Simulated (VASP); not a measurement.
```
Sc
1.0
    1.68198    -2.85326     0.00000
    1.68198     2.85326     0.00000
    0.00000     0.00000     5.12848
Sc
2
Direct
  0.33333   0.66667   0.25000
  0.69006   0.35672   0.75000
```

Method: PBE GGA, VASP's PBE PAW potentials (set 64) (plane waves; VASP). Settings: 400 eV cut-off, 11×11×7 Γ-centred mesh, first-order Methfessel-Paxton smearing of 0.10 eV, potentials Sc_sv.

Question: Estimate the energy per atom (σ→0), largest force, band gap (on the k-mesh) with the smallest direct gap where there is one.

Answer: 
The band gap (on the k-mesh) comes out as none (metal, semimetal or under 0.01 eV) and the energy per atom (σ→0) comes out as -6.245 eV/atom. The largest force is 0.117 eV/Å.

Total energies compare only between runs with the same potentials, cut-off and functional.

The compound is Sc in the hcp structure. The cell was not relaxed at this level, atoms are displaced from their ideal sites.
